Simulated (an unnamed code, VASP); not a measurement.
**GaP in two plane-wave programs**

Aim: how closely do two programs agree when they are given the same cell, functional and k mesh? The cell is taken from a series of runs on this material, whose earlier steps may have relaxed, scaled, displaced or heated it; both programs get it as it stands.

Program: the unnamed code. Level of theory: plane waves, with VASP 6.6.1 beside it; LDA. Results are calculated unless marked as measured.

**1. The structure**

It takes space group F-43m (No. 216, cubic). The conventional cell has a = 5.391 Å, b = 5.391 Å, c = 5.391 Å, α = 90.00°, β = 90.00°, γ = 90.00°. Nearest to P lie 4 Ga at 2.33 Å. Nearest to Ga lie 4 P at 2.33 Å. Farther neighbours are not listed.

**2. The unnamed code: relaxation of cell and atoms, LDA**

The unnamed code runs on its PAW soft_1 files.

The relaxed volume is the usual yardstick between codes: in a stiff, nearly cubic crystal its relative difference is about their pressure difference at one cell divided by the bulk modulus.

File input.yaml:

```yaml
crystal:
  lattice:
    - [5.3914712536, 0.0, 0.0]
    - [0.0, 5.3914712536, 0.0]
    - [0.0, 0.0, 5.3914712536]
  atoms:
    - { symbol: P, position: [0.25, 0.25, 0.25] }
    - { symbol: P, position: [0.75, 0.75, 0.25] }
    - { symbol: P, position: [0.75, 0.25, 0.75] }
    - { symbol: P, position: [0.25, 0.75, 0.75] }
    - { symbol: Ga, position: [0.0, 0.0, 0.0] }
    - { symbol: Ga, position: [0.5, 0.5, 0.0] }
    - { symbol: Ga, position: [0.5, 0.0, 0.5] }
    - { symbol: Ga, position: [0.0, 0.5, 0.5] }
kpoints:
  mp_grid: { grid: [6, 6, 6] }
hamiltonian:
  xc: lda
  pseudopotentials: { kind: paw, paw: { folder: soft_1 }, xc_functional: pbe }
scf:
  occupations: { method: fixed }
output:
  forces: true
  stress: true
  eigenvalues: true
relax:
  adjacent_minimum: "off"
  f_tol: 0.001
  max_steps: 60
  cell: { stress_tol: 0.01 }
```

Started as:

```console
$ dft run input.yaml --threads 4 --pin off --max-ram 16384MiB --backend cpu --events-out ev --progress --plain --runs-dir out
```

Numbers of over 12 decimals in the logs are rounded to 6 here.

The program printed:

```text
Engine: dft, aarch64-unknown-linux-gnu
Pseudopotentials: kind: paw
Pseudopotential: P, paw, valence charge 5, recommended cutoff 420 eV (normal), soft_1/P.paw
Pseudopotential: Ga, paw, valence charge 13, recommended cutoff 420 eV (normal), soft_1/Ga.paw
Functional definition: SPW92
  exchange = slater_x
  correlation = pw_c
Crystal: 8 atoms, lattice volume = 156.719 Å³
Basis set: ecut = 420 eV, 3071 PW (Γ)
Bands: 44, of which v1, the nominal top of the filled ones, is band 36 counted from 1 (35 counted from 0)
Symmetry: 96 space group operations
Space group: F-43m (ITA 216), of the structure as read, at distance tolerance 5.4e-5 Å
k-points: 20 of 216 (time reversal used)
Non-local potential: P, projectors of the file, l = 0: 2, l = 1: 2, l = 2: 1
Non-local potential: Ga, projectors of the file, l = 0: 2, l = 1: 2, l = 2: 3, l = 3: 1
PAW form: soft (Blöchl's): semilocal exchange-correlation on the pseudo side does not see the compensation charge
PAW frozen core: P, regenerated for the run's functional, and the local potential with it (the file was generated under x = pbe(κ = 0.804, μ = 0.219515), c = pbe(β = 0.066725))
PAW frozen core: Ga, regenerated for the run's functional, and the local potential with it (the file was generated under x = pbe(κ = 0.804, μ = 0.219515), c = pbe(β = 0.066725))
PAW one-centre angular grid: P, 110 points (default); XC on 64 Gauss nodes
PAW one-centre angular grid: Ga, 590 points (default); XC on 64 Gauss nodes
Initial density: superposition of atomic densities (chi_scale 0.1, normalization cell, long waves kept (reshape's long-wave potential 0.00 eV rms))
Initial wavefunctions: pseudopotential atomic-orbital guess
Functional: x = slater, c = lda
SCF iter   1: F=—  HF=-17735.871858 eV  |F-HF|=—  |Δ(HF+E_count)|=         —  Δρ=4.44e-2  dr2=2.62e0  ethr=3.10e-3  ⟨swp⟩=6.0  Hψ=3151  notcnv=0  defer=81
preconditioner: auto → Resta (q_TF=auto, 2.397 Å⁻¹)  ε∞=4.3  [insulator: Δε(μ)=1.841 eV  Ē_g=13.931 eV  n_scr=32 (ndim 8)  ℏωp=25.2 eV  f_vac=0.000  ε∞_Penn≈4.3]
SCF iter   2: F=—  HF=-17735.306055 eV  |F-HF|=—  |Δ(HF+E_count)|=   5.66e-1  Δρ=2.58e-2  dr2=7.96e-1  ethr=3.10e-3  ⟨swp⟩=2.5  Hψ=1323  notcnv=0  defer=90
SCF iter   3: F=—  HF=-17735.146017 eV  |F-HF|=—  |Δ(HF+E_count)|=   1.60e-1  Δρ=6.04e-3  dr2=4.76e-2  ethr=1.11e-3  ⟨swp⟩=2.0  Hψ=1594  notcnv=0  defer=102
SCF iter   4: F=—  HF=-17735.091513 eV  |F-HF|=—  |Δ(HF+E_count)|=   5.45e-2  Δρ=1.89e-3  dr2=8.49e-3  ethr=6.61e-5  ⟨swp⟩=3.0  Hψ=1652  notcnv=0  defer=105
SCF iter   5: F=—  HF=-17735.090555 eV  |F-HF|=—  |Δ(HF+E_count)|=   9.58e-4  Δρ=7.93e-4  dr2=9.52e-4  ethr=1.18e-5  ⟨swp⟩=2.1  Hψ=1512  notcnv=0  defer=105
SCF iter   6: F=—  HF=-17735.090937 eV  |F-HF|=—  |Δ(HF+E_count)|=   3.82e-4  Δρ=9.25e-5  dr2=1.15e-5  ethr=1.32e-6  ⟨swp⟩=3.0  Hψ=1596  notcnv=0  defer=105
SCF iter   7: F=—  HF=-17735.090938 eV  |F-HF|=—  |Δ(HF+E_count)|=   6.08e-7  Δρ=2.46e-5  dr2=3.61e-7  ethr=1.60e-8  ⟨swp⟩=2.0  Hψ=1600  notcnv=0  defer=101
SCF iter   8: F=-17735.090939 eV  HF=-17735.090939 eV  |F-HF|=1.38e-8  |Δ(HF+E_count)|=   6.83e-7  Δρ=4.91e-6  dr2=2.56e-8  ethr=1.39e-10  ⟨swp⟩=13.9  Hψ=4832  notcnv=0
SCF 1 converged in 8 iterations: F = -17735.090939 eV  dr2 = 2.56e-8
  greatest PAW one-centre occupation: 0.994 electrons in one spin orbital (limit 2), on the Ga atom at site 7 (counted from 0), in its partial waves of l = 2
relax step   1: F+E_penalty+E_count = -17735.09093867 eV  Δ(F+E_penalty+E_count) = +0.000e0 eV  max|allowed force component| = 5.851e-17 eV/Å  Δτ_max = 0.0000 Å  P = -0.001 GPa  Ω = 156.719 Å³  (8 SCF iters, dr2 threshold 1.00e-7 eV, accepted)
Initial density: handed on by an earlier stage of this run
Initial wavefunctions: pseudopotential atomic-orbital guess (no wavefunctions were taken with the density)
iter 1 solved again at ethr=1.80e-7 eV; its pass at ethr=3.10e-3 eV (dr2=1.29e-4 eV) is discarded
SCF iter   1: F=—  HF=-17735.090940 eV  |F-HF|=—  |Δ(HF+E_count)|=         —  Δρ=4.58e-6  dr2=2.14e-8  ethr=1.80e-7  ⟨swp⟩=4.3  Hψ=5919  notcnv=0  defer=108
eigensolver tolerance schedule: the retry pair's looser diagonalisation over-reported the residual by 6032.51 of it (diagonalisation noise at 0.54 of the residual, at the tolerance the schedule requests for it); recorded, not acted on — ethr = c·dr2/N_el stays at c = 1.0e-1
preconditioner: auto → Resta (q_TF=auto, 2.397 Å⁻¹)  ε∞=4.2  [insulator: Δε(μ)=1.387 eV  Ē_g=14.035 eV  n_scr=32 (ndim 8)  ℏωp=25.2 eV  f_vac=0.003  ε∞_Penn≈4.2]
SCF iter   2: F=—  HF=-17735.090939 eV  |F-HF|=—  |Δ(HF+E_count)|=   9.41e-7  Δρ=2.53e-6  dr2=1.08e-8  ethr=2.98e-11  ⟨swp⟩=3.8  Hψ=1834  notcnv=0  defer=105
SCF iter   3: F=—  HF=-17735.090939 eV  |F-HF|=—  |Δ(HF+E_count)|=   2.19e-9  Δρ=1.41e-6  dr2=2.87e-9  ethr=1.50e-11  ⟨swp⟩=3.0  Hψ=1572  notcnv=0  defer=105
SCF iter   4: F=—  HF=-17735.090939 eV  |F-HF|=—  |Δ(HF+E_count)|=   2.07e-9  Δρ=2.51e-7  dr2=1.63e-10  ethr=3.98e-12  ⟨swp⟩=3.0  Hψ=1663  notcnv=0  defer=105
SCF iter   5: F=—  HF=-17735.090939 eV  |F-HF|=—  |Δ(HF+E_count)|=  6.18e-11  Δρ=9.29e-8  dr2=1.11e-11  ethr=1.00e-12  ⟨swp⟩=1.3  Hψ=896  notcnv=0  defer=105
SCF iter   6: F=-17735.090939 eV  HF=-17735.090939 eV  |F-HF|=3.64e-12  |Δ(HF+E_count)|=  7.28e-12  Δρ=1.92e-8  dr2=5.49e-13  ethr=1.00e-12  ⟨swp⟩=15.0  Hψ=5313  notcnv=0
SCF 2 converged in 6 iterations: F = -17735.090939 eV  dr2 = 5.49e-13
relax step   2: F+E_penalty+E_count = -17735.09093869 eV  Δ(F+E_penalty+E_count) = -1.558e-8 eV  max|allowed force component| = 9.805e-17 eV/Å  Δτ_max = 0.0000 Å  P = -0.001 GPa  Ω = 156.719 Å³  stress off target by 1.42e-3 GPa  SCF on the basis re-selected at this cell (its energy is not comparable with the rows above)  (6 SCF iters)
basis re-selected at this cell: Δ(F+E_penalty+E_count) = -1.558e-8 eV, ΔP = -0.000 GPa vs the last step (what re-selecting the basis moved, of the pressure what is left beyond the Pulay correction that the steps carried, after the strain that the cell walked since its last selection, with what the two solves' SCF thresholds leave and, on support functions, any second-order correction that the steps lacked; it is no m [...]
SCF converged after 6 iterations
Free energy (F): -17735.090939 eV
Harris-Foulkes:  -17735.090939 eV  (|F-HF|=3.64e-12)
Internal energy: -17735.090939 eV  (E = F + TS)
E sigma→0 (E₀):  -17735.090939 eV
Fermi energy:    7.244399 eV
--- Per-component energies (eV) ---
  E_band       = -234.465277
  E_kinetic    = 728.394138
  E_local      = -6635.171522  (includes V_loc(G=0)·N_el)
  E_nonlocal   = -229.132421
  E_hartree    = 4025.635266
  E_xc         = -543.771175
  E_vxc        = -474.326067  (∫ρ·V_xc dr)
  E_paw        = -9780.361863  (= ΣΔE_a)
  E_vpaw       = -1675.499195  (= ΣTr[D̂ρ^β])
  E_aug_tail   = -0.000729  (compensation charges beyond the density's cutoff)
  E_ewald      = -5308.065966
  E_core_change = 7.383332  (= ΣΔE_core)
  E_smearing   = -0.000000  (= −TS)
  E_closure    = -0.000000  (closes the sum)
  Σ components = -17735.090939   (vs F -17735.090939, Δ=0.00e0)
--- Forces (eV/Å), atoms counted from 1 ---
  atom   1  P      0.00000000    -0.00000000    -0.00000000
  atom   2  P      0.00000000    -0.00000000     0.00000000
  atom   3  P      0.00000000    -0.00000000    -0.00000000
  atom   4  P      0.00000000    -0.00000000    -0.00000000
  atom   5  Ga    -0.00000000     0.00000000    -0.00000000
  atom   6  Ga    -0.00000000    -0.00000000     0.00000000
  atom   7  Ga    -0.00000000    -0.00000000    -0.00000000
  atom   8  Ga    -0.00000000     0.00000000    -0.00000000
  max |Σ_I F_I| component: 7.05e-16 eV/Å
--- Stress (GPa, compression-positive) ---
       -0.001418       0.000000       0.000000
       -0.000000      -0.001418      -0.000000
        0.000000      -0.000000      -0.001418
  P = ⅓ Tr σ = -0.0014 GPa (-0.014 kbar)
--- Band table (eV; the first three rows and the last of 20) ---
  k-point 0: bands = [... 32 lower, 4.4202, 7.2444, 7.2444, 7.2444, 8.6763, 8.6763, 8.6763, 8.8932, ... 4 higher]
  k-point 1: bands = [... 32 lower, 4.5416, 6.3628, 6.8927, 6.8927, 8.6310, 9.2372, 9.2372, 9.2594, ... 4 higher]
  k-point 2: bands = [... 32 lower, 4.8979, 4.9471, 6.1763, 6.1763, 8.8100, 9.8934, 10.0090, 10.5841, ... 4 higher]
  k-point 19: bands = [... 32 lower, 6.0657, 6.0657, 6.0657, 6.0657, 8.8467, 8.8467, 8.8467, 8.8467, ... 4 higher]
--- Relaxed structure (1 steps of the walk, 1 accepted, 1 SCFs on fresh bases) ---
  F+E_penalty+E_count = -17735.09093869 eV   max|allowed force component| = 9.805e-17 eV/Å   (the final SCF, on the basis selected at the relaxed cell)
  cell:  # Å, volume = 156.7191 Å³
    - [5.3914712536, 0.0, 0.0]
    - [0.0, 5.3914712536, 0.0]
    - [0.0, 0.0, 5.3914712536]
  atoms:
    - { symbol: P, position: [0.25, 0.25, 0.25] }
    - { symbol: P, position: [0.75, 0.75, 0.25] }
    - { symbol: P, position: [0.75, 0.25, 0.75] }
    - { symbol: P, position: [0.25, 0.75, 0.75] }
    - { symbol: Ga, position: [0.0, 0.0, 0.0] }
    - { symbol: Ga, position: [0.5, 0.5, 0.0] }
    - { symbol: Ga, position: [0.5, 0.0, 0.5] }
    - { symbol: Ga, position: [0.0, 0.5, 0.5] }
```

Run time: 9.7 s. Hardware: 4 threads of Arm Neoverse V1, shared host; peak memory 0.49 GiB.

(Part 1 of 2 ends here.)

[Lines on the potential files, build, host, timing and source positions are cut from VASP's logs without a mark.]

[Logs are printed without paths, hosts, clocks, repeated set-up lines and the standing remarks that a program may print on its own settings, such as how far it seeks lower states.]

[Hosts, paths, dates, database ids (printed as entryN), source tags and the programs' standing remarks are cut or masked in the printed files.]

[VASP runs that did not converge can be left out without a line of their own.]
